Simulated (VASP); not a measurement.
# MnCrSe3 (Pm-3m) in VASP: single point with PBE

Aim: the single point of MnCrSe3 with PBE.

Program: VASP 6.6.1. These are calculated values, not measurements. Logs are shortened: lines on timing, memory, paths and dates and some standing lists are left out, and cuts for length are marked.

### Step 1. The cell of the first run

The structure is cubic, space group Pm-3m (No. 221). Conventional cell: a = 4.845 Å, b = 4.845 Å, c = 4.845 Å, α = 90.00°, β = 90.00°, γ = 90.00°. Around Mn (site symmetry m-3m) lie 12 Se at 3.43 Å. Cr (site symmetry m-3m) is surrounded by 6 Se at 2.42 Å. Se (site symmetry 4/mmm) has 2 Cr at 2.42 Å as nearest neighbours.

The cell was built by a generator and needn't be a form met in nature.

### Step 2. Single point, PBE, collinear spin, typed start (species swapped into the RbCuBr3 type (Pm-3m, No. 221))

File INCAR:

```
SYSTEM = MnCrSe3
PREC     = Accurate       ! precision mode
ENCUT    = 520            ! plane-wave cutoff, eV
EDIFF    = 1E-7           ! SCF threshold, eV
ISMEAR   = 0              ! smearing method
SIGMA    = 0.1            ! smearing width, eV
LREAL    = .False.        ! projectors in reciprocal space
LASPH    = .True.         ! aspherical terms in the spheres
NELM     = 150            ! most SCF steps
ALGO     = Normal         ! electronic algorithm
ISIF     = 2              ! what is computed and relaxed
LWAVE    = .False.        ! write WAVECAR
LCHARG   = .False.        ! write CHGCAR
ISPIN    = 2              ! spin polarisation
MAGMOM   = -5.28 -2.75 0 0 0 ! initial moments
LORBIT   = 11             ! projections on sites
LMAXMIX  = 4              ! l up to which the mixer works
GGA      = PE             ! functional
NBANDS   = 34             ! bands
```

File KPOINTS:

```
regular mesh
0
Gamma
  8 8 8
  0 0 0
```

File POSCAR:

```
MnCrSe3
1.0
    4.8447156025      0.0000000000      0.0000000000
    0.0000000000      4.8447156025      0.0000000000
    0.0000000000      0.0000000000      4.8447156025
Mn Cr Se
1 1 3
Direct
    0.5000000000      0.5000000000      0.5000000000
    0.0000000000      0.0000000000      0.0000000000
    0.5000000000      0.0000000000      0.0000000000
    0.0000000000      0.5000000000      0.0000000000
    0.0000000000      0.0000000000      0.5000000000
```

Potentials or basis: VASP PAW PBE potentials, release 64 (Mn_pv, Cr_pv, Se).

Started as:

```console
$ cat potpaw_PBE.64/Mn_pv/POTCAR potpaw_PBE.64/Cr_pv/POTCAR potpaw_PBE.64/Se/POTCAR > POTCAR
$ mpirun -np 1 vasp_std > vasp.out
```

OUTCAR:

```text
SYSTEM = MnCrSe3
   PREC = Accurate
   ENCUT = 520
   EDIFF = 1E-7
   ISMEAR = 0
   LREAL = .False.
   LASPH = .True.
   NELM = 150
   ISIF = 2
   ISPIN = 2
   LORBIT = 11
   GGA = PE

 ion  position               nearest neighbor table
   1  0.500  0.500  0.500-
   2  0.000  0.000  0.000-   3 2.42   4 2.42   5 2.42   5 2.42   4 2.42   3 2.42
   3  0.500  0.000  0.000-   2 2.42   2 2.42
   4  0.000  0.500  0.000-   2 2.42   2 2.42
   5  0.000  0.000  0.500-   2 2.42   2 2.42

  LATTYP: Found a simple cubic cell.
 ALAT       =     4.8447156025

  Lattice vectors:

 A1 = (   4.8447156025,   0.0000000000,   0.0000000000)
 A2 = (   0.0000000000,   4.8447156025,   0.0000000000)
 A3 = (   0.0000000000,   0.0000000000,   4.8447156025)

Analysis of symmetry for initial positions (statically):
=====================================================================
 Subroutine PRICEL returns:
 Original cell was already a primitive cell.

 Routine SETGRP: Setting up the symmetry group for a
 simple cubic supercell.

 Subroutine GETGRP returns: Found 48 space group operations
 (whereof 48 operations were pure point group operations)
 out of a pool of 48 trial point group operations.

The static configuration has the point symmetry O_h .

Analysis of symmetry for dynamics (positions and initial velocities):
=====================================================================
 Subroutine PRICEL returns:
 Original cell was already a primitive cell.

 Routine SETGRP: Setting up the symmetry group for a
 simple cubic supercell.

 Subroutine GETGRP returns: Found 48 space group operations
 (whereof 48 operations were pure point group operations)
 out of a pool of 48 trial point group operations.

The dynamic configuration has the point symmetry O_h .

Analysis of structural, dynamic, and magnetic symmetry:
=====================================================================
 Subroutine PRICEL returns:
 Original cell was already a primitive cell.

 Routine SETGRP: Setting up the symmetry group for a
 simple cubic supercell.

 Subroutine GETGRP returns: Found 48 space group operations
 (whereof 48 operations were pure point group operations)
 out of a pool of 48 trial point group operations.

The overall configuration has the point symmetry O_h .

 Subroutine INISYM returns: Found 48 space group operations
 (whereof 48 operations are pure point group operations),
 and found     1 'primitive' translations

----------------------------------------------------------------------------------------

                                     Primitive cell

  volume of cell :     113.7116

  direct lattice vectors                    reciprocal lattice vectors
     4.844715602  0.000000000  0.000000000     0.206410465  0.000000000  0.000000000
     0.000000000  4.844715602  0.000000000     0.000000000  0.206410465  0.000000000
     0.000000000  0.000000000  4.844715602     0.000000000  0.000000000  0.206410465

  length of vectors
     4.844715602  4.844715602  4.844715602     0.206410465  0.206410465  0.206410465

  position of ions in fractional coordinates (direct lattice)
     0.500000000  0.500000000  0.500000000
     0.000000000  0.000000000  0.000000000
     0.500000000  0.000000000  0.000000000
     0.000000000  0.500000000  0.000000000
     0.000000000  0.000000000  0.500000000

  ion indices of the primitive-cell ions
   primitive index   ion index
                 1           1
                 2           2
                 3           3
                 4           4
                 5           5

----------------------------------------------------------------------------------------

 KPOINTS: regular mesh

Automatic generation of k-mesh.
 Grid dimensions read from file:
 generate k-points for:    8    8    8

 Generating k-lattice:

  Cartesian coordinates                     Fractional coordinates (reciprocal lattice)
     0.025801308  0.000000000  0.000000000     0.125000000  0.000000000  0.000000000
     0.000000000  0.025801308  0.000000000     0.000000000  0.125000000  0.000000000
     0.000000000  0.000000000  0.025801308     0.000000000  0.000000000  0.125000000

  Length of vectors
     0.025801308  0.025801308  0.025801308

  Shift w.r.t. Gamma in fractional coordinates (k-lattice)
     0.000000000  0.000000000  0.000000000

 Subroutine IBZKPT returns following result:
 ===========================================

 Found     35 irreducible k-points:

 Following reciprocal coordinates:
            Coordinates               Weight
  0.000000  0.000000  0.000000      1.000000
  0.125000  0.000000  0.000000      6.000000
  0.250000  0.000000  0.000000      6.000000
  0.375000  0.000000  0.000000      6.000000
  0.500000  0.000000  0.000000      3.000000
  0.125000  0.125000  0.000000     12.000000
[... 16 lines left out ...]
  0.375000  0.375000  0.125000     24.000000
  0.500000  0.375000  0.125000     24.000000
 [... further k-points ...]
   k-points           NKPTS =     35   k-points in BZ     NKDIM =     35   number of bands    NBANDS=     34
   number of dos      NEDOS =    301   number of ions     NIONS =      5
   total plane-waves  NPLWV =  46656
   dimension x,y,z NGX =    36 NGY =   36 NGZ =   36
   dimension x,y,z NGXF=    72 NGYF=   72 NGZF=   72
   ions per type =               1   1   3
   NGX,Y,Z   is equivalent  to a cutoff of  12.35, 12.35, 12.35 a.u.
   NGXF,Y,Z  is equivalent  to a cutoff of  24.71, 24.71, 24.71 a.u.
 SYSTEM =  MnCrSe3
   PREC   = accura    normal or accurate (medium, high low for compatibility)
   ISTART =      0    job   : 0-new  1-cont  2-samecut
   ICHARG =      2    charge: 1-file 2-atom 10-const
   ISPIN  =      2    spin polarized calculation?
   LNONCOLLINEAR =      F non collinear calculations
   LSORBIT =      F    spin-orbit coupling
   LASPH  =      T    aspherical Exc in radial PAW
   ENCUT  =  520.0 eV  38.22 Ry    6.18 a.u.   9.01  9.01  9.01*2*pi/ulx,y,z
   NELM   =    150;   NELMIN=  2; NELMDL= -5     # of ELM steps
   EDIFF  = 0.1E-06   stopping-criterion for ELM
   LREAL  =      F    real-space projection
   EDIFFG = 0.1E-05   stopping-criterion for IOM
   NSW    =      0    number of steps for IOM
   IBRION =     -1    ionic relax: 0-MD 1-quasi-New 2-CG
   NFREE  =      0    steps in history (QN), initial steepest desc. (CG)
   ISIF   =      2    stress and relaxation
   ISYM   =      2    0-nonsym 1-usesym 2-fastsym
   POTIM  = 0.5000    time-step for ionic-motion
   TEBEG  =    0.0;   TEEND  =   0.0 temperature during run
   PSTRESS=    0.0 pullay stress
   NELECT =      43.0000    total number of electrons
   NUPDOWN=      -1.0000    fix difference up-down
   EMIN   =  10.00;   EMAX   =-10.00  energy-range for DOS
   EFERMI =   0.00;   METHOD = LEGACY
   ISMEAR =     0;   SIGMA  =   0.10  broadening in eV -4-tet -1-fermi 0-gaus
   EFERMI_NEDOS =   21; number of points for ismear=-14 and -15
   IALGO  =     38    algorithm
   IMIX   =      4    mixing-type and parameters
     AMIX     =   0.40;   BMIX     =  1.00
     AMIX_MAG =   1.60;   BMIX_MAG =  1.00
  volume/ion in A,a.u.               =      22.74       153.47
  Fermi-wavevector in a.u.,A,eV,Ry     =   1.183848  2.237149 19.068519  1.401497
  Thomas-Fermi vector in A             =   2.320074
   LORBIT       =     11    0 simple, 1 ext, 2 COOP (PROOUT), +10 PAW based schemes
   GGA     = PE    functional components
   LHFCALC =     F    Hartree Fock is set to
   AEXX    =    0.0000 exact exchange contribution
   IVDW    =     0    specifies the selected vdW correction
   LEPSILON=     F    determine dielectric tensor
   LRPA    =     F    only Hartree local field effects (RPA)
 spin polarized calculation
 Gauss-broadening in eV      SIGMA  =   0.10
  energy-cutoff  :      520.00
  volume of cell :      113.71
 maximum number of plane-waves:      3112
   NGX = 19   NGY = 19   NGZ = 19

 number of electron      43.0000026 magnetization      -7.5173637

 Free energy of the ion-electron system (eV)
  ---------------------------------------------------
  ext. energy  EPLUGINS =         0.00000000
  ---------------------------------------------------
  free energy    TOTEN  =       -27.59298168 eV

  energy without entropy =      -27.56019750  energy(sigma->0) =      -27.57658959

 E-fermi :   4.1760     XC(G=0):  -9.7720

 val. band max:        4.1650217124   @ k =   0.2500   0.2500   0.0000
 cond. band min:       4.1761170267   @ k =   0.5000   0.3750   0.1250
 fundamental gap:      0.0110953143
 Fermi energy:         4.1759639543

 spin component 1

 k-point     1 :       0.0000    0.0000    0.0000
  band No.  band energies     occupation
      1     -42.4156      1.00000
      2     -42.4156      1.00000
      3     -42.4156      1.00000
      4     -37.3576      1.00000
      5     -37.3576      1.00000
      6     -37.3576      1.00000
[... 853 lines left out ...]
     32      10.6472      0.00000
     33      11.9867      0.00000

 [... further k-points ...]

 spin component 2

 k-point     1 :       0.0000    0.0000    0.0000
  band No.  band energies     occupation
      1     -47.1899      1.00000
      2     -47.1899      1.00000
      3     -47.1899      1.00000
      4     -40.0511      1.00000
      5     -40.0511      1.00000
      6     -40.0511      1.00000
[... 853 lines left out ...]
     32       9.6707      0.00000
     33      10.0830      0.00000

 [... further k-points ...]

 [bands above 33 left out]

------------------------ aborting loop because EDIFF is reached ----------------------------------------

  FORCE on cell =-STRESS in cart. coord.  units (eV):
  Direction    XX          YY          ZZ          XY          YZ          ZX
  --------------------------------------------------------------------------------------
  -------------------------------------------------------------------------------------
  Total        0.0342324      0.0342324      0.0342324     -0.0000000      0.0000000     -0.0000000
  in kB        0.4823280      0.4823280      0.4823280     -0.0000000      0.0000000     -0.0000000
  external PRESSURE =       0.4823280 kB  Pullay stress =       0.0000000 kB

 VOLUME and BASIS-vectors are now :
 -----------------------------------------------------------------------------
  energy-cutoff  :      520.00
  volume of cell :      113.71
      direct lattice vectors                 reciprocal lattice vectors
     4.844715602  0.000000000  0.000000000     0.206410465  0.000000000  0.000000000
     0.000000000  4.844715602  0.000000000     0.000000000  0.206410465  0.000000000
     0.000000000  0.000000000  4.844715602     0.000000000  0.000000000  0.206410465

 POSITION                                       TOTAL-FORCE (eV/Angst)
 -----------------------------------------------------------------------------------
      2.42236      2.42236      2.42236         0.000000      0.000000      0.000000
      0.00000      0.00000      0.00000         0.000000      0.000000      0.000000
      2.42236      0.00000      0.00000         0.000000      0.000000      0.000000
      0.00000      2.42236      0.00000         0.000000      0.000000      0.000000
      0.00000      0.00000      2.42236         0.000000      0.000000      0.000000
 -----------------------------------------------------------------------------------
    total drift:                                0.000000      0.000000      0.000000

  FREE ENERGIE OF THE ION-ELECTRON SYSTEM (eV)
  ---------------------------------------------------
  free  energy   TOTEN  =       -27.5929816775 eV

  energy  without entropy=      -27.5601975013  energy(sigma->0) =      -27.57658959

 total charge

# of ion       s       p       d       tot
------------------------------------------
    1        0.194   6.042   4.865  11.102
    2        0.278   6.284   4.208  10.770
    3        1.479   2.309   0.031   3.820
    4        1.479   2.309   0.031   3.820
    5        1.479   2.309   0.031   3.820
--------------------------------------------------
tot          4.908  19.254   9.168  33.330

 magnetization (x)

# of ion       s       p       d       tot
------------------------------------------
    1       -0.111  -0.022  -4.389  -4.522
    2       -0.020  -0.015  -2.612  -2.646
    3       -0.003   0.086  -0.009   0.074
    4       -0.003   0.086  -0.009   0.074
    5       -0.003   0.086  -0.009   0.074
--------------------------------------------------
tot         -0.139   0.222  -7.027  -6.945
```

It took 2.3 min on 1 thread of Intel Xeon 6975P-C (Granite Rapids), shared host; peak memory 0.37 GiB.

Results:

- Free energy: -27.5930 eV
- Pressure: 0.0 GPa
- Band gap on the k mesh: none (metal or under the smearing width)
- Net moment: -7.52 μB per cell
- Site moments: Mn -4.52; Cr -2.65; Se +0.07 μB
- Valence electrons inside the program's atomic spheres: Mn 11.10; Cr 10.77; Se 3.82

Levels at points of the mesh, in eV from the Fermi level:
Spin up:
| k point | band 16 | band 17 | band 18 | band 19 | band 20 | band 21 |
| --- | --- | --- | --- | --- | --- | --- |
| (0.00, 0.00, 0.00) | -0.24 | -0.24 | -0.24 | 0.27 | 0.27 | 0.27 |
| (0.50, 0.00, 0.00) | -2.00 | -0.66 | -0.66 | 0.62 | 0.63 | 0.75 |
| (0.50, 0.50, 0.00) | -2.31 | -2.31 | 0.17 | 0.70 | 0.73 | 0.97 |
| (0.50, 0.50, 0.50) | 0.24 | 0.61 | 0.61 | 0.61 | 0.71 | 0.71 |
Spin down:
```csv
k point,band 21,band 22,band 23,band 24,band 25,band 26,band 27,band 28,band 29,band 30
"(0.00, 0.00, 0.00)",-1.13,-0.99,-0.99,-0.99,-0.45,-0.45,-0.25,-0.25,-0.25,4.44
"(0.50, 0.00, 0.00)",-1.79,-1.26,-0.44,-0.25,-0.25,-0.07,-0.07,0.86,1.96,2.99
"(0.50, 0.50, 0.00)",-2.37,-2.37,-0.94,0.09,0.19,0.19,0.72,1.78,3.29,4.06
"(0.50, 0.50, 0.50)",-1.27,-0.52,-0.52,-0.52,0.68,0.68,0.68,4.13,4.13,5.91
```

Caveat: semilocal functionals often make such compounds metallic where correlation or magnetic order opens a gap, which also shifts bond lengths.
